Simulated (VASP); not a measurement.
A VASP calculation is set up with these files.

**POSCAR**
```
P
5.708040
  0.2886708923  -0.9574284693   0.0000000000
  0.2886708923   0.9574284693   0.0000000000
  0.0000000000   0.0000000000   0.7960070357
P
4
Cartesian
  0.2895859790   0.1822962954   0.7233108971
  0.2872699724  -0.1848172046   0.0656212280
  0.2927042020   0.7754806779   0.3297116862
  0.2851231270  -0.7729588113   0.4733702600
```

File KPOINTS:
```
Automatic
0
gamma
 7 7 5
0 0 0
```

### INCAR
```
! general
SYSTEM=P
PREC  =Accurate
ENCUT =300
LREAL =.FALSE.
LASPH =.TRUE.

! electronic loop
EDIFF =1E-6
NELM  =100
ALGO  =Normal

! smearing
ISMEAR=-1
SIGMA =0.1

! functional
GGA   =PE

! ions
ISIF  =2

! output
LWAVE =.FALSE.
LCHARG=.FALSE.
```

POTCAR, in this order: P (PBE.64 set). Program: vasp_std.

Q: Write an equivalent input for the unnamed code.

A: One equivalent input (not run):
Unnamed-code input:
```yaml
crystal:
  lattice:
    - [1.6477450, -5.4650400, 0.0000000]
    - [1.6477450, 5.4650400, 0.0000000]
    - [0.0000000, 0.0000000, 4.5436400]
  atoms:
    - { symbol: P, position: [0.4063840, 0.5967860, 0.9086740] }
    - { symbol: P, position: [0.5940910, 0.4010560, 0.0824380] }
    - { symbol: P, position: [0.1020050, 0.9119670, 0.4142070] }
    - { symbol: P, position: [0.8975190, 0.0901910, 0.5946810] }
kpoints:
  mp_grid: { grid: [7, 7, 5] }
hamiltonian:
  xc: pbe
  pseudopotentials: { kind: paw }
scf:
  occupations: { method: fermi_dirac, width: 0.1 }
  max_iter: 100
output: { forces: true, stress: true, eigenvalues: true }
```
What does not carry over: each code has its own PAW files, so the cut-off isn't converted (ENCUT is set for VASP's; basis.ecutwfc is left out, and the unnamed code then takes the one that its files recommend); the unnamed code stops its SCF on the density residual and VASP on the energy change (EDIFF).

The structure comes from a computed database's P entry; how it stands against other phases isn't given here. The cell was not relaxed at this level, atoms are displaced from their ideal sites.
